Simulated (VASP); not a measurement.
Level of theory: PBE GGA, VASP's PBE PAW potentials (set 64) (plane waves; VASP).

The input files of a VASP run:

**KPOINTS**
```
Automatic mesh
0
Gamma
6 6 4
0 0 0
```

**INCAR**
```
# general
SYSTEM =TaSi2
PREC   =Accurate
ENCUT  =300
LREAL  =.FALSE.
LASPH  =.TRUE.

# electronic loop
EDIFF  =1E-6
NELM   =100
ALGO   =Normal
LMAXMIX=6

# smearing
ISMEAR =1
SIGMA  =0.136

# functional
GGA    =PE

# ions
ISIF   =2

# output
LWAVE  =.FALSE.
LCHARG =.FALSE.
```

### POSCAR
```
TaSi2
4.768630
  1.0000000000   0.0000000000   0.0000000000
 -0.5000000000   0.8660254622   0.0000000000
  0.0000000000   0.0000000000   1.3675646884
Ta Si
3 6
Cartesian
 -0.2529325000   0.4305904579   0.2269788140
  0.5030900000  -0.0039854492   0.6779742970
  0.2517140000   0.4270977772   1.1433880144
  0.5008285000   0.5960723353   0.6903534925
 -0.2638820000   0.7262299001   1.1351251886
  0.2419230000   0.1377222972   0.2269172736
 -0.0056495000   0.2700050885   0.6848572500
  0.7591560000   0.1448306342   1.1409455439
  0.2657515000   0.7355388078   0.2274984886
```

POTCAR, in this order: Ta_pv Si (PBE.64 set). Program: vasp_std.

At this cut-off the stress carries a Pulay error, which pulls relaxed volumes low.

Problem. Predict the energy per atom (σ→0), pressure, largest force.

Solution. 
```json
{
 "energy per atom (σ→0)": "-8.007 eV/atom",
 "pressure": "5.35 GPa",
 "largest_force": "0.770 eV/Å"
}
```

File OSZICAR:
```
...
DAV:   8    -0.720666435303E+02    0.22403E-01   -0.44384E-02  6444   0.113E+00    0.507E-01
DAV:   9    -0.720660923638E+02    0.55117E-03   -0.45004E-03  6960   0.480E-01    0.283E-01
DAV:  10    -0.720659722060E+02    0.12016E-03   -0.17308E-03  6860   0.331E-01    0.931E-02
DAV:  11    -0.720659606831E+02    0.11523E-04   -0.30301E-04  6728   0.142E-01    0.288E-02
DAV:  12    -0.720659524932E+02    0.81899E-05   -0.29477E-05  6570   0.343E-02    0.961E-03
DAV:  13    -0.720659512024E+02    0.12908E-05   -0.36882E-06  5168   0.155E-02    0.428E-03
DAV:  14    -0.720659507021E+02    0.50032E-06   -0.73928E-07  3384   0.544E-03
   1 F= -.72065951E+02 E0= -.72066033E+02  d E =0.245405E-03
```

The structure comes from a computed database's TaSi2 entry; how it stands against other phases isn't given here. The cell was not relaxed at this level, atoms are displaced from their ideal sites. The electron count is odd and the run is not spin-polarised, which forces a metal.
